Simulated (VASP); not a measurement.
Given:

```xyz
2
Lattice="3.3150 0.0000 0.0000 0.0000 3.3150 0.0000 0.0000 0.0000 3.3150" Properties=species:S:1:pos:R:3 pbc="T T T"
In     1.7775     1.7075     1.6575
Pd     0.0000     0.0000     0.0000
```

These are PBE GGA, VASP's PBE PAW potentials (set 64) (plane waves; VASP 6.6.1) values and carry that method's errors. Run with 400 eV cut-off, 8×8×8 Γ-centred mesh, first-order Methfessel-Paxton smearing of 0.10 eV, potentials In_d Pd.

Question: The ions are relaxed. Which structure does the run end with?

Answer: 
```xyz
2
Lattice="3.3150 0.0000 0.0000 0.0000 3.3150 0.0000 0.0000 0.0000 3.3150" Properties=species:S:1:pos:R:3 pbc="T T T"
In     1.7181     1.6813     1.6575
Pd     0.0594     0.0262     0.0000
```
Space group Pm-3m (221), at a tolerance of 0.03 Å.

Question: How much energy does the relaxation gain?

Answer: The energy (σ→0) changes by -14.2 meV/atom, in 4 ionic steps.

```csv
step,E(σ→0) (eV),max force (eV/Å),pressure (GPa),volume (Å³)
1,-8.7143,0.443,-0.54,36.43
2,-8.7300,0.293,-0.95,36.43
3,-8.7427,0.015,-1.24,36.43
4,-8.7427,0.009,-1.27,36.43
```

The compound is PdIn in the CsCl type structure. In the starting cell atoms are displaced from their ideal sites. This run relaxes the ions in a fixed cell. Symmetry was kept, so distortions that lower it aren't found. The electron count is odd and the run is not spin-polarised, which forces a metal.
